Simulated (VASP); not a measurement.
Level of theory: RPBE GGA, VASP's PBE PAW potentials (set 64) (plane waves; VASP).

Input for VASP

**POSCAR**
```
P
1
    1.6791463962    -7.2578340833     0.0000000000
    1.6791463962     7.2578340833     0.0000000000
    0.0000000000     0.0000000000     4.7730020685
P
4
Direct
  0.0728131672   0.9271868328   0.9075998411
  0.4271868328   0.5728131672   0.4075998411
  0.5728131672   0.4271868328   0.5924001589
  0.9271868328   0.0728131672   0.0924001589
```

### INCAR
```
# general
SYSTEM = P
PREC   = Accurate
ENCUT  = 520
LREAL  = .FALSE.
LASPH  = .TRUE.

# electronic loop
EDIFF  = 1E-7
NELM   = 100
ALGO   = Normal

# smearing
ISMEAR = 0
SIGMA  = 0.05

# functional
GGA    = RP

# ions
IBRION = 2
NSW    = 30
ISIF   = 4
EDIFFG = -0.01

# output
LWAVE  = .FALSE.
LCHARG = .FALSE.
```

KPOINTS:
```
Automatic mesh
0
Gamma
7 7 5
0 0 0
```

POTCAR, in this order: P (PBE.64 set). Program: vasp_std.

Without a dispersion term in the relaxation, distances and binding between the weakly bound layers, chains or molecules are unreliable, and so is what depends on them.

Predict the energy per atom (σ→0).

The energy per atom (σ→0) is -5.088 eV/atom.

### OSZICAR
```
...
  12 F= -.20350463E+02 E0= -.20350463E+02  d E =-.503478E-04
       N       E                     dE             d eps       ncg     rms          rms(c)
DAV:   1    -0.203504680120E+02   -0.50647E-05   -0.32653E-03  1344   0.322E-01    0.363E-02
DAV:   2    -0.203504803297E+02   -0.12318E-04   -0.18715E-04  1818   0.963E-02    0.126E-02
DAV:   3    -0.203504776092E+02    0.27204E-05   -0.76093E-06  1910   0.193E-02    0.112E-02
DAV:   4    -0.203504766481E+02    0.96113E-06   -0.29162E-06  1686   0.104E-02    0.434E-03
DAV:   5    -0.203504766290E+02    0.19125E-07   -0.45924E-07  1554   0.438E-03
  13 F= -.20350477E+02 E0= -.20350477E+02  d E =-.137781E-04
```

The compound is P in the black structure. This cell is one point of a volume scan, at 1.03 of the reference volume. Symmetry was kept, so distortions that lower it aren't found.
